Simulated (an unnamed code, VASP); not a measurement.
## WSeS (2H-WSSe bilayer, AA): VASP beside the unnamed code

One calculation is typed for both programs; each brings its own data sets. How far apart do they land? The structure shown is the start of the unnamed-code relaxation below; VASP solves that cell, so the two are compared at the walk's first step.

Program: the unnamed code. Level of theory: plane waves, with VASP 6.6.1 beside it; PBE with D3(BJ). Results are calculated unless marked as measured.

### Step 1. The starting structure

The cell holds 6 atoms: 2 Se, 2 W and 2 S. Its edges and angles: a = 3.250 Å, b = 3.250 Å, c = 51.560 Å, α = 90.0°, β = 90.0°, γ = 120.0°. Vacuum lies along c.

### Step 2. The unnamed code: relaxation, PBE with D3(BJ)

The unnamed code runs on its PAW soft_1 files.

The two programs are compared at the cell with which this relaxation starts, whose forces are those of its first step.

File input.yaml:

```yaml
crystal:
  lattice:
    - [3.25, 0.0, 0.0]
    - [-1.625, 2.8145825623, 0.0]
    - [0.0, 0.0, 51.5596256159]
  atoms:
    - { symbol: Se, position: [0.3333333333, 0.6666666667, 0.400507175] }
    - { symbol: W, position: [0.0, 0.0, 0.4375656275] }
    - { symbol: S, position: [0.3333333333, 0.6666666667, 0.4704225936] }
    - { symbol: Se, position: [0.3333333333, 0.6666666667, 0.5295774064] }
    - { symbol: W, position: [0.0, 0.0, 0.5666358588] }
    - { symbol: S, position: [0.3333333333, 0.6666666667, 0.599492825] }
  periodic: [true, true, false]
kpoints:
  mp_grid: { grid: [12, 12, 1] }
hamiltonian:
  xc: pbe
  dispersion: d3bj
  pseudopotentials: { kind: paw, paw: { folder: soft_1 } }
scf:
  occupations: { method: fermi_dirac, width: 0.05 }
  convergence: { dr2_threshold: 1.0e-09 }
relax:
  f_tol: 0.004
  max_steps: 90
  cell: {}
output:
  write_potential: true
  write_density: true
  volumetric_format: npy
```

Run with:

```
$ dft run input.yaml --threads 4 --pin off --max-ram 6144MiB --backend cpu --events-out ev --progress --plain --runs-dir out
```

Numbers of over 12 decimals in the logs are rounded to 6 here.

Output:

```text
Warning: relax.cell: scf.convergence.dr2_threshold = 1e-9 eV is looser than the 1.46180155347e-10 eV advised for a relaxation that steers and ends on the stress (1e-10 eV for each atom of the cell: 6, times the square of relax.cell.stress_2d_tol = 0.05 N/m over 20.3 Å (the atoms' height at the walk's start and 5 Å past either face), 2.468e-2 GPa, over a crystal's default 0.05). What an SCF threshold leaves in a stress goes as its square root, and in the free energy as the threshold itself, and one threshold admits the most on a small cell: [figures from the program's tests cut] Set scf.convergence.dr2_threshold to 1.46180155347e-10 eV or tighter. [rest of the remark cut]
Engine: dft, x86_64-unknown-linux-gnu
Pseudopotentials: kind: paw
Pseudopotential: Se, paw, valence charge 16, recommended cutoff 420 eV (normal), soft_1/Se.paw
Pseudopotential: W, paw, valence charge 14, recommended cutoff 420 eV (normal), soft_1/W.paw
Pseudopotential: S, paw, valence charge 6, recommended cutoff 420 eV (normal), soft_1/S.paw
Functional definition: PBE
  parameter kappa = 0.804
  parameter beta = 0.066725
  exchange = pbe_x(kappa = kappa, mu = beta*pi^2/3)
  correlation = pbe_c(beta = beta)
Crystal: 6 atoms, lattice volume = 471.636 Å³
Basis set: ecut = 420 eV, 9425 PW (Γ), exchange–correlation on 48×48×720 points (8 copies of the dense FFT grid, shifted against one another)
Bands: 44, of which v1, the nominal top of the filled ones, is band 36 counted from 1 (35 counted from 0)
Symmetry: 6 space group operations
Space group: P3m1 (ITA 156), of the structure as read, at distance tolerance 7.8e-5 Å
k-points: 19 of 144 (time reversal used)
Non-local potential: Se, projectors of the file, l = 0: 2, l = 1: 2, l = 2: 3, l = 3: 1
Non-local potential: W, projectors of the file, l = 0: 3, l = 1: 2, l = 2: 2, l = 3: 1
Non-local potential: S, projectors of the file, l = 0: 2, l = 1: 2, l = 2: 1
PAW form: soft (Blöchl's): semilocal exchange-correlation on the pseudo side does not see the compensation charge
PAW one-centre angular grid: Se, 590 points (default); XC on 64 Gauss nodes
PAW one-centre angular grid: W, 590 points (default); XC on 64 Gauss nodes
PAW one-centre angular grid: S, 110 points (default); XC on 64 Gauss nodes
Initial density: superposition of atomic densities (neutral atoms: chi_scale 0, normalization atom)
Initial wavefunctions: pseudopotential atomic-orbital guess
Functional: x = pbe(κ = 0.804, μ = 0.219515), c = pbe(β = 0.066725)
SCF iter   1: F=—  HF=-33520.006933 eV  |F-HF|=—  |Δ(HF+E_count)|=         —  Δρ=2.02e-2  dr2=3.35e0  ethr=3.10e-3  ⟨swp⟩=17.9  Hψ=5543  notcnv=0
preconditioner: auto → Resta (q_TF=auto, 1.995 Å⁻¹)  ε∞=2.6  [insulator: Δε(μ)=1.053 eV  Ē_g=8.076 eV  σ=0.050 eV  W_gap=1.00  n_scr=32 (ndim 8)  ℏωp=10.3 eV  f_vac=0.727  D(μ)=0.00/eV (n_scr^D=0)  ε∞_Penn≈2.6  vacuum switching on, ρ_ref=4.7e-3 e/Å³]
SCF iter   2: F=—  HF=-33519.727888 eV  |F-HF|=—  |Δ(HF+E_count)|=   2.79e-1  Δρ=1.36e-2  dr2=3.56e1  ethr=3.10e-3  ⟨swp⟩=4.3  Hψ=1747  notcnv=0  defer=41  recentre
preconditioner: auto → LDOS  [metal: Δε(μ)=0.096 eV  Ē_g=7.710 eV  σ=0.050 eV  W_gap=0.44  n_scr=32 (ndim 8)  ℏωp=10.3 eV  f_vac=0.727  D(μ)=5.47/eV (n_scr^D=22)  β→1.0]
SCF iter   3: F=—  HF=-33519.471590 eV  |F-HF|=—  |Δ(HF+E_count)|=   2.56e-1  Δρ=1.26e-2  dr2=1.15e0  ethr=3.10e-3  ⟨swp⟩=3.9  Hψ=1401  notcnv=0  defer=21
SCF iter   4: F=—  HF=-33519.292240 eV  |F-HF|=—  |Δ(HF+E_count)|=   1.79e-1  Δρ=3.68e-3  dr2=7.52e-1  ethr=1.60e-3  ⟨swp⟩=3.3  Hψ=1468  notcnv=0  defer=32
SCF iter   5: F=—  HF=-33519.303801 eV  |F-HF|=—  |Δ(HF+E_count)|=   1.16e-2  Δρ=4.46e-3  dr2=8.41e-1  ethr=1.04e-3  ⟨swp⟩=4.8  Hψ=1685  notcnv=0  defer=34
SCF iter   6: F=—  HF=-33519.246696 eV  |F-HF|=—  |Δ(HF+E_count)|=   5.71e-2  Δρ=2.39e-3  dr2=1.27e-1  ethr=1.04e-3  ⟨swp⟩=2.4  Hψ=1233  notcnv=0  defer=29
SCF iter   7: F=—  HF=-33519.234487 eV  |F-HF|=—  |Δ(HF+E_count)|=   1.22e-2  Δρ=6.75e-4  dr2=1.11e-2  ethr=1.76e-4  ⟨swp⟩=2.9  Hψ=1315  notcnv=0  defer=29
SCF iter   8: F=—  HF=-33519.235154 eV  |F-HF|=—  |Δ(HF+E_count)|=   6.67e-4  Δρ=3.54e-4  dr2=6.00e-3  ethr=1.54e-5  ⟨swp⟩=2.9  Hψ=1365  notcnv=0  defer=29
SCF iter   9: F=—  HF=-33519.235025 eV  |F-HF|=—  |Δ(HF+E_count)|=   1.29e-4  Δρ=1.76e-4  dr2=3.74e-3  ethr=8.34e-6  ⟨swp⟩=2.0  Hψ=963  notcnv=0  defer=29
[...]
Initial wavefunctions: pseudopotential atomic-orbital guess (no wavefunctions were taken with the density)
iter 1 solved again at ethr=7.02e-7 eV; its pass at ethr=3.10e-3 eV (dr2=5.05e-4 eV) is discarded
SCF iter   1: F=—  HF=-33520.384731 eV  |F-HF|=—  |Δ(HF+E_count)|=         —  Δρ=1.62e-5  dr2=2.67e-7  ethr=7.02e-7  ⟨swp⟩=5.8  Hψ=9229  notcnv=0
eigensolver tolerance schedule: the retry pair's looser diagonalisation over-reported the residual by 1890.96 of it (diagonalisation noise at 0.75 of the residual, at the tolerance the schedule requests for it); recorded, not acted on — ethr = c·dr2/N_el stays at c = 1.0e-1
preconditioner: auto → Resta (q_TF=auto, 2.001 Å⁻¹)  ε∞=2.5  [insulator: Δε(μ)=1.094 eV  Ē_g=8.548 eV  σ=0.050 eV  W_gap=1.00  n_scr=32 (ndim 8)  ℏωp=10.4 eV  f_vac=0.733  D(μ)=0.00/eV (n_scr^D=0)  ε∞_Penn≈2.5  vacuum switching on, ρ_ref=5.3e-3 e/Å³]
SCF iter   2: F=—  HF=-33520.384590 eV  |F-HF|=—  |Δ(HF+E_count)|=   1.41e-4  Δρ=8.54e-6  dr2=1.28e-7  ethr=3.71e-10  ⟨swp⟩=6.0  Hψ=2998  notcnv=0
SCF iter   3: F=—  HF=-33520.384590 eV  |F-HF|=—  |Δ(HF+E_count)|=   3.65e-8  Δρ=4.32e-6  dr2=5.45e-8  ethr=1.77e-10  ⟨swp⟩=3.1  Hψ=1357  notcnv=0
SCF iter   4: F=—  HF=-33520.384590 eV  |F-HF|=—  |Δ(HF+E_count)|=   9.44e-9  Δρ=1.45e-6  dr2=2.29e-8  ethr=7.57e-11  ⟨swp⟩=3.0  Hψ=1385  notcnv=0
SCF iter   5: F=—  HF=-33520.384590 eV  |F-HF|=—  |Δ(HF+E_count)|=   1.42e-9  Δρ=5.34e-7  dr2=4.64e-9  ethr=3.18e-11  ⟨swp⟩=2.7  Hψ=1167  notcnv=0
SCF iter   6: F=-33520.384590 eV  HF=-33520.384590 eV  |F-HF|=4.22e-10  |Δ(HF+E_count)|=  2.18e-11  Δρ=3.16e-7  dr2=4.92e-10  ethr=1.39e-12  ⟨swp⟩=14.6  Hψ=7409  notcnv=0
SCF 7 converged in 6 iterations: F = -33520.384590 eV  dr2 = 4.92e-10
relax step   7: F+E_penalty+E_count = -33520.38459002 eV  Δ(F+E_penalty+E_count) = +5.624e-4 eV  max|allowed force component| = 2.745e-3 eV/Å  Δτ_max = 0.0000 Å  P = +0.008 N/m  Ω = 462.567 Å³  fix = [c, alpha, beta]  reactions: c +0.000 N/m  stress off target by 8.12e-3 N/m on what of the cell is left free  SCF on the basis re-selected at this cell (its energy is not comparable with the rows above)  (6 SCF iters)
basis re-selected at this cell: Δ(F+E_penalty+E_count) = +5.624e-4 eV, ΔP = +0.008 N/m vs the last step (what re-selecting the basis moved, of the pressure what is left beyond the Pulay correction that the steps carried, after the strain that the cell walked since its last selection, with what the two solves' SCF thresholds leave and, on support functions, any second-order correction that the steps lacked; it is no m [...]
WARN: The output density's exchange-correlation potential varies sharply where the density is thin. Do not read a vacuum level from v_tot or v_xc, or from such a field of the output density. On a cell that repeats whose density bears no net charge and no dipole along the vacuum's axis use v_es (v_loc + v_h of the components); under efield.dipole_correction with no amplitude use v_es + v_field, which holds any externa [...]
SCF converged after 6 iterations
Free energy (F): -33520.384590 eV
Harris-Foulkes:  -33520.384590 eV  (|F-HF|=4.22e-10)
Internal energy: -33520.384588 eV  (E = F + TS)
E sigma→0 (E₀):  -33520.384589 eV
Entropy (-TS):   -0.000002 eV (-0.000 meV/atom)
Fermi energy:    -4.534170 eV
--- Per-component energies (eV) ---
  E_band       = -2284.076581
  E_kinetic    = 1279.080772
  E_local      = -462899.321466  (includes V_loc(G=0)·N_el)
  E_nonlocal   = -690.218900
  E_hartree    = 230777.949993
  E_xc         = -884.782963
  E_vxc        = -810.849129  (∫ρ·V_xc dr)
  E_paw        = -22632.045656  (= ΣΔE_a)
  E_vpaw       = -718.670869  (= ΣTr[D̂ρ^β])
  E_aug_tail   = -0.000425  (compensation charges beyond the density's cutoff)
  E_ewald      = 221531.155359
  E_disp       = -2.201303  (pairwise vdW)
  E_smearing   = -0.000002  (= −TS)
  E_closure    = -0.000000  (closes the sum)
  Σ components = -33520.384590   (vs F -33520.384590, Δ=0.00e0)
--- Forces (eV/Å), atoms counted from 1 ---
  atom   1  Se     0.00000000    -0.00000000    -0.00076739
  atom   2  W     -0.00000000     0.00000000     0.00185662
  atom   3  S      0.00000000     0.00000000    -0.00054878
  atom   4  Se     0.00000000    -0.00000000     0.00018554
  atom   5  W     -0.00000000     0.00000000     0.00202203
  atom   6  S      0.00000000     0.00000000    -0.00274420
  max |Σ_I F_I| component: 3.81e-6 eV/Å
--- 2D stress c σ (N/m, compression-positive) ---
        0.008123       0.000000      -0.000000
        0.000000       0.008123      -0.000000
       -0.000000      -0.000000       0.000000
  P = ½ c Tr σ = 0.0081 N/m
--- Band table (eV; the first three rows and the last of 19) ---
  k-point 0: bands = [... 32 lower, -6.2636, -6.2636, -5.8063, -5.1151, -2.7587, -2.7587, -2.5110, -2.5110, ... 4 higher]
  k-point 1: bands = [... 32 lower, -6.4185, -6.3596, -5.7883, -5.1784, -2.9555, -2.8679, -2.7120, -2.4862, ... 4 higher]
  k-point 2: bands = [... 32 lower, -6.6859, -6.5648, -5.9895, -5.4381, -3.5451, -3.0277, -2.9574, -2.6383, ... 4 higher]
  k-point 18: bands = [... 32 lower, -8.1495, -7.3770, -5.7369, -5.0575, -3.9127, -3.2292, -2.7212, -1.9746, ... 4 higher]
  the weakly bound empty levels are not read free of the cell's end (no_gap_told)
--- Relaxed structure (6 steps of the walk, 6 accepted, 1 SCFs on fresh bases) ---
  F+E_penalty+E_count = -33520.38459002 eV   max|allowed force component| = 2.745e-3 eV/Å   (the final SCF, on the basis selected at the relaxed cell)
  cell:  # Å, volume = 462.5665 Å³
    - [3.218599, 0.0, 0]
    - [-1.609300, 2.787389, 0]
    - [0, 0, 51.5596256159]
  atoms:
    - { symbol: Se, position: [0.333333, 0.666667, 0.402219] }
    - { symbol: W, position: [0, -3.700743415524894e-17, 0.435561] }
    - { symbol: S, position: [0.333333, 0.666667, 0.465453] }
    - { symbol: Se, position: [0.333333, 0.666667, 0.534792] }
    - { symbol: W, position: [0, -3.700743415524894e-17, 0.568119] }
    - { symbol: S, position: [0.333333, 0.666667, 0.598058] }
```

It took 2.2 min on 4 threads of Intel Xeon Platinum 8259CL at 2.50GHz (Skylake/Cascade Lake), shared host; peak memory 1.1 GiB.

[end of part 1 of 2]

[Lines on the potential files, build, host, timing and source positions are cut from VASP's logs without a mark.]

[Logs are printed without paths, hosts, clocks, repeated set-up lines and the standing remarks that a program may print on its own settings, such as how far it seeks lower states.]

[Hosts, paths, dates, database ids (printed as entryN), source tags and the programs' standing remarks are cut or masked in the printed files.]

[VASP runs that did not converge can be left out without a line of their own.]
